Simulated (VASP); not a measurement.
# LuGe2 (P6/mmm) in VASP: notebook

The runs below take LuGe2 through single point, with PBE.

All numbers are computed with VASP 6.6.1; they aren't measurements. Logs are shortened: lines on timing, memory, paths and dates and some standing lists are left out, and cuts for length are marked.

## Step 1: The cell of the first run

It takes space group P6/mmm (No. 191, hexagonal). Conventional cell: a = 4.418 Å, b = 4.418 Å, c = 3.750 Å, α = 90.00°, β = 90.00°, γ = 120.00°. Lu (site symmetry 6/mmm) is surrounded by 12 Ge at 3.17 Å. Around Ge (site symmetry -6m2) lie 3 Ge at 2.55 Å.

The cell was built by a generator and needn't be a form met in nature.

## Step 2: Single point, PBE (species swapped into the LuB2 type (P6/mmm, No. 191))

File INCAR:

```
SYSTEM = LuGe2
ALGO = Fast ; EDIFF = 1E-7
ENCUT = 520 ; GGA = PE
ISIF = 2 ; ISMEAR = 0
LASPH = .True. ; LCHARG = .False.
LREAL = .False. ; LWAVE = .False.
NBANDS = 34 ; NELM = 100
PREC = Accurate ; SIGMA = 0.1
```

File KPOINTS:

```
k-points
0
Gamma
  12 12 12
  0 0 0
```

File POSCAR:

```
LuGe2
1.0
    4.4178038606      0.0000000000      0.0000000000
   -2.2089019303      3.8259303722      0.0000000000
    0.0000000000      0.0000000000      3.7502954491
Lu Ge
1 2
Direct
    0.0000000000      0.0000000000      0.0000000000
    0.3333333333      0.6666666667      0.5000000000
    0.6666666667      0.3333333333      0.5000000000
```

Potentials or basis: VASP PAW PBE potentials, release 64 (Lu, Ge_d).

The run is started by

```
$ cat potpaw_PBE.64/Lu/POTCAR potpaw_PBE.64/Ge_d/POTCAR > POTCAR
$ mpirun -np 1 vasp_std > vasp.out
```

OUTCAR:

```text
SYSTEM = LuGe2
   EDIFF = 1E-7
   ENCUT = 520
   GGA = PE
   ISIF = 2
   ISMEAR = 0
   LASPH = .True.
   LREAL = .False.
   NELM = 100
   PREC = Accurate

 ion  position               nearest neighbor table
   1  0.000  0.000  0.000-   2 3.17   3 3.17   2 3.17   3 3.17   2 3.17   2 3.17   3 3.17   3 3.17
                             3 3.17   3 3.17   2 3.17   2 3.17
   2  0.333  0.667  0.500-   3 2.55   3 2.55   3 2.55   1 3.17   1 3.17   1 3.17   1 3.17   1 3.17
                             1 3.17
   3  0.667  0.333  0.500-   2 2.55   2 2.55   2 2.55   1 3.17   1 3.17   1 3.17   1 3.17   1 3.17
                             1 3.17

  LATTYP: Found a hexagonal cell.
 ALAT       =     4.4178038606
 C/A-ratio  =     0.8489049237

  Lattice vectors:

 A1 = (   4.4178038606,   0.0000000000,   0.0000000000)
 A2 = (  -2.2089019303,   3.8259303722,   0.0000000000)
 A3 = (   0.0000000000,   0.0000000000,   3.7502954491)

Analysis of symmetry for initial positions (statically):
=====================================================================
 Subroutine PRICEL returns:
 Original cell was already a primitive cell.

 Routine SETGRP: Setting up the symmetry group for a
 hexagonal supercell.

 Subroutine GETGRP returns: Found 24 space group operations
 (whereof 24 operations were pure point group operations)
 out of a pool of 24 trial point group operations.

The static configuration has the point symmetry D_6h.

Analysis of symmetry for dynamics (positions and initial velocities):
=====================================================================
 Subroutine PRICEL returns:
 Original cell was already a primitive cell.

 Routine SETGRP: Setting up the symmetry group for a
 hexagonal supercell.

 Subroutine GETGRP returns: Found 24 space group operations
 (whereof 24 operations were pure point group operations)
 out of a pool of 24 trial point group operations.

The dynamic configuration has the point symmetry D_6h.

 Subroutine INISYM returns: Found 24 space group operations
 (whereof 24 operations are pure point group operations),
 and found     1 'primitive' translations

----------------------------------------------------------------------------------------

                                     Primitive cell

  volume of cell :      63.3883

  direct lattice vectors                    reciprocal lattice vectors
[... 89 lines left out ...]
   EDIFF  = 0.1E-06   stopping-criterion for ELM
   LREAL  =      F    real-space projection
   EDIFFG = 0.1E-05   stopping-criterion for IOM
   NSW    =      0    number of steps for IOM
   IBRION =     -1    ionic relax: 0-MD 1-quasi-New 2-CG
   NFREE  =      0    steps in history (QN), initial steepest desc. (CG)
   ISIF   =      2    stress and relaxation
   ISYM   =      2    0-nonsym 1-usesym 2-fastsym
   POTIM  = 0.5000    time-step for ionic-motion
   TEBEG  =    0.0;   TEEND  =   0.0 temperature during run
   PSTRESS=    0.0 pullay stress
   NELECT =      53.0000    total number of electrons
   NUPDOWN=      -1.0000    fix difference up-down
   EMIN   =  10.00;   EMAX   =-10.00  energy-range for DOS
   EFERMI =   0.00;   METHOD = LEGACY
   ISMEAR =     0;   SIGMA  =   0.10  broadening in eV -4-tet -1-fermi 0-gaus
   EFERMI_NEDOS =   21; number of points for ismear=-14 and -15
   IALGO  =     68    algorithm
   IMIX   =      4    mixing-type and parameters
     AMIX     =   0.40;   BMIX     =  1.00
     AMIX_MAG =   1.60;   BMIX_MAG =  1.00
  volume/ion in A,a.u.               =      21.13       142.59
  Fermi-wavevector in a.u.,A,eV,Ry     =   1.542282  2.914490 32.363278  2.378634
  Thomas-Fermi vector in A             =   2.648109
   LORBIT       =      0    0 simple, 1 ext, 2 COOP (PROOUT), +10 PAW based schemes
   GGA     = PE    functional components
   LHFCALC =     F    Hartree Fock is set to
   AEXX    =    0.0000 exact exchange contribution
   IVDW    =     0    specifies the selected vdW correction
   LEPSILON=     F    determine dielectric tensor
   LRPA    =     F    only Hartree local field effects (RPA)
 non-spin polarized calculation
 RMM-DIIS sequential band-by-band and
 Gauss-broadening in eV      SIGMA  =   0.10
  energy-cutoff  :      520.00
  volume of cell :       63.39
 maximum number of plane-waves:      1736
 NGX is ok and might be reduce to    36
   NGX = 17   NGY = 17   NGZ = 13

 number of electron      52.9999959 magnetization

 Free energy of the ion-electron system (eV)
  ---------------------------------------------------
  ext. energy  EPLUGINS =         0.00000000
  ---------------------------------------------------
  free energy    TOTEN  =       -14.57908952 eV

  energy without entropy =      -14.57035189  energy(sigma->0) =      -14.57472071

 E-fermi :   5.3264     XC(G=0): -11.2224

 val. band max:        5.3167602061   @ k =   0.3333   0.1667   0.2500
 cond. band min:       5.3335242103   @ k =   0.1667   0.0000   0.1667
 fundamental gap:      0.0167640041
 Fermi energy:         5.3264447333

 k-point     1 :       0.0000    0.0000    0.0000
  band No.  band energies     occupation
      1     -51.4449      2.00000
      2     -22.1182      2.00000
      3     -22.1182      2.00000
      4     -22.0060      2.00000
      5     -19.2516      2.00000
      6     -19.2515      2.00000
[... 877 lines left out ...]
     33      10.3405      0.00000
     34      11.6997      0.00000

 [... further k-points ...]

------------------------ aborting loop because EDIFF is reached ----------------------------------------

  FORCE on cell =-STRESS in cart. coord.  units (eV):
  Direction    XX          YY          ZZ          XY          YZ          ZX
  --------------------------------------------------------------------------------------
  -------------------------------------------------------------------------------------
  Total        0.0191587      0.0191587      0.0225015      0.0000000      0.0000000      0.0000000
  in kB        0.4842480      0.4842480      0.5687390      0.0000000      0.0000000      0.0000000
  external PRESSURE =       0.5124116 kB  Pullay stress =       0.0000000 kB

 VOLUME and BASIS-vectors are now :
 -----------------------------------------------------------------------------
  energy-cutoff  :      520.00
  volume of cell :       63.39
      direct lattice vectors                 reciprocal lattice vectors
     4.417803861  0.000000000  0.000000000     0.226356812  0.130687167  0.000000000
    -2.208901930  3.825930372  0.000000000     0.000000000  0.261374333  0.000000000
     0.000000000  0.000000000  3.750295449     0.000000000  0.000000000  0.266645659

 POSITION                                       TOTAL-FORCE (eV/Angst)
 -----------------------------------------------------------------------------------
      0.00000      0.00000      0.00000         0.000000      0.000000      0.000000
     -0.00000      2.55062      1.87515         0.000000      0.000000      0.000000
      2.20890      1.27531      1.87515        -0.000000     -0.000000     -0.000000
 -----------------------------------------------------------------------------------
    total drift:                                0.000000      0.000000     -0.000000

  FREE ENERGIE OF THE ION-ELECTRON SYSTEM (eV)
  ---------------------------------------------------
  free  energy   TOTEN  =       -14.5790895205 eV

  energy  without entropy=      -14.5703518928  energy(sigma->0) =      -14.57472071
```

OSZICAR:

```text
N       E                     dE             d eps       ncg     rms          rms(c)
DAV:   1     0.363859805586E+03    0.36386E+03   -0.23017E+04 12028   0.503E+03
DAV:   2     0.436898434183E+02   -0.32017E+03   -0.31109E+03  9412   0.727E+02
DAV:   3    -0.117150687559E+02   -0.55405E+02   -0.54893E+02  9536   0.181E+02
[... 29 lines left out ...]
RMM:  33    -0.145790890593E+02   -0.21107E-06   -0.21795E-06  7070   0.335E-03    0.132E-03
RMM:  34    -0.145790892295E+02   -0.17014E-06   -0.17182E-06  7000   0.306E-03    0.158E-03
RMM:  35    -0.145790893540E+02   -0.12450E-06   -0.12788E-06  6909   0.287E-03    0.177E-03
RMM:  36    -0.145790894490E+02   -0.95008E-07   -0.10156E-06  6581   0.266E-03    0.198E-03
RMM:  37    -0.145790895205E+02   -0.71563E-07   -0.77076E-07  6529   0.258E-03
   1 F= -.14579090E+02 E0= -.14574721E+02  d E =-.873763E-02
```

Run time: 7.8 min. Hardware: 1 thread of Intel Xeon Platinum 8559C (Emerald Rapids), shared host; peak memory 0.4 GiB.

What came out:

* Free energy: -14.5791 eV
* Pressure: 0.1 GPa
* Band gap on the k mesh: none (metal or under the smearing width)

## Step 3: Single point, PBE (cell x2)

File INCAR:

```
  PREC = Accurate
  ENCUT = 520
  EDIFF = 1E-7
  ISMEAR = 0
  SIGMA = 0.2
  LREAL = F
  LASPH = T
  NELM = 100
  ALGO = Fast
  ISIF = 2
  LWAVE = F
  LCHARG = T
  GGA = PE
  LELF = T
  LVHAR = T
  NBANDS = 62
```

File KPOINTS:

```
Automatic mesh
0
Gamma
  6 6 4
```

File POSCAR:

```
LuGe2
1.0
    4.4178038606      0.0000000000      0.0000000000
   -2.2089019303      3.8259303722      0.0000000000
    0.0000000000      0.0000000000      7.5005908981
Lu Ge
2 4
Direct
    0.0000000000      0.0000000000      0.0000000000
    0.0000000000      0.0000000000      0.5000000000
    0.3333333333      0.6666666667      0.2500000000
    0.3333333333      0.6666666667      0.7500000000
    0.6666666667      0.3333333333      0.2500000000
    0.6666666667      0.3333333333      0.7500000000
```

Potentials or basis: VASP PAW PBE potentials, release 64 (Lu, Ge_d).

The run is started by

```
$ cat potpaw_PBE.64/Lu/POTCAR potpaw_PBE.64/Ge_d/POTCAR > POTCAR
$ mpirun -np 1 vasp_std > vasp.out
```

OUTCAR:

```text
PREC = Accurate
   ENCUT = 520
   EDIFF = 1E-7
   ISMEAR = 0
   LREAL = F
   LASPH = T
   NELM = 100
   ISIF = 2
   GGA = PE

 ion  position               nearest neighbor table
   1  0.000  0.000  0.000-   3 3.17   4 3.17   5 3.17   6 3.17   3 3.17   4 3.17   5 3.17   6 3.17
                             5 3.17   6 3.17   3 3.17   4 3.17   2 3.75   2 3.75
   2  0.000  0.000  0.500-   3 3.17   4 3.17   5 3.17   6 3.17   3 3.17   4 3.17   5 3.17   6 3.17
                             5 3.17   6 3.17   3 3.17   4 3.17   1 3.75   1 3.75
   3  0.333  0.667  0.250-   5 2.55   5 2.55   5 2.55   1 3.17   2 3.17   2 3.17   1 3.17   2 3.17
                             1 3.17
   4  0.333  0.667  0.750-   6 2.55   6 2.55   6 2.55   1 3.17   2 3.17   2 3.17   1 3.17   2 3.17
                             1 3.17
[... 1591 lines left out ...]
  in kB        1.0286799      1.0286799     -6.9540012      0.0000000      0.0000000     -0.0000000
  external PRESSURE =      -1.6322138 kB  Pullay stress =       0.0000000 kB

 VOLUME and BASIS-vectors are now :
 -----------------------------------------------------------------------------
  energy-cutoff  :      520.00
  volume of cell :      126.78
      direct lattice vectors                 reciprocal lattice vectors
     4.417803861  0.000000000  0.000000000     0.226356812  0.130687167  0.000000000
    -2.208901930  3.825930372  0.000000000     0.000000000  0.261374333  0.000000000
     0.000000000  0.000000000  7.500590898     0.000000000  0.000000000  0.133322829

 POSITION                                       TOTAL-FORCE (eV/Angst)
 -----------------------------------------------------------------------------------
      0.00000      0.00000      0.00000        -0.000000     -0.000000      0.000000
      0.00000      0.00000      3.75030        -0.000000     -0.000000      0.000000
     -0.00000      2.55062      1.87515         0.000000      0.000000     -0.000000
     -0.00000      2.55062      5.62544         0.000000      0.000000      0.000000
      2.20890      1.27531      1.87515        -0.000000     -0.000000     -0.000000
      2.20890      1.27531      5.62544        -0.000000      0.000000      0.000000
 -----------------------------------------------------------------------------------
    total drift:                               -0.000000      0.000000      0.000000

  FREE ENERGIE OF THE ION-ELECTRON SYSTEM (eV)
  ---------------------------------------------------
  free  energy   TOTEN  =       -29.1082740020 eV

  energy  without entropy=      -29.0245178279  energy(sigma->0) =      -29.06639591
```

OSZICAR:

```text
N       E                     dE             d eps       ncg     rms          rms(c)
DAV:   1     0.121170146070E+04    0.12117E+04   -0.41586E+04  3626   0.556E+03
DAV:   2     0.219265126678E+03   -0.99244E+03   -0.95548E+03  3116   0.123E+03
DAV:   3    -0.119858815438E+01   -0.22046E+03   -0.21642E+03  2752   0.297E+02
[... 13 lines left out ...]
RMM:  59    -0.291082736160E+02   -0.12479E-06   -0.14879E-06  2762   0.492E-03    0.197E-02
RMM:  60    -0.291082737272E+02   -0.11119E-06   -0.20484E-06  2649   0.475E-03    0.200E-02
RMM:  61    -0.291082737992E+02   -0.71963E-07   -0.11635E-06  2616   0.461E-03    0.197E-02
RMM:  62    -0.291082739402E+02   -0.14104E-06   -0.17734E-06  2523   0.445E-03    0.198E-02
RMM:  63    -0.291082740020E+02   -0.61798E-07   -0.84106E-07  2449   0.420E-03
   1 F= -.29108274E+02 E0= -.29066396E+02  d E =-.837562E-01
```

Run time: 12 min. Hardware: 1 thread of Intel Xeon Platinum 8488C (Sapphire Rapids), shared host; peak memory 0.34 GiB.

Results:

| Property | Result |
| --- | --- |
| Free energy | -29.1083 eV |
| Pressure | -0.2 GPa |
| Band gap on the k mesh | none (metal or under the smearing width) |

Stress tensor (GPa, compression positive):
```
 0.10  0.00  0.00
 0.00  0.10  0.00
 0.00  0.00 -0.70
```

Levels at points of the mesh, in eV from the Fermi level:
```tsv
k point	band 50	band 51	band 52	band 53	band 54	band 55	band 56	band 57
(0.00, 0.00, 0.00)	-1.75	-1.75	-0.80	-0.80	-0.67	-0.40	1.11	1.11
(0.50, 0.00, 0.00)	-3.10	-2.92	-0.77	-0.59	1.99	2.26	2.27	2.35
(0.00, 0.00, 0.50)	-2.61	-2.61	-2.61	-0.10	-0.10	-0.10	-0.10	1.58
(0.50, 0.00, 0.50)	-2.22	-2.08	-2.08	-1.16	-1.16	2.70	2.70	2.90
```

Spin-orbit coupling is left out, which matters for the levels of Lu.
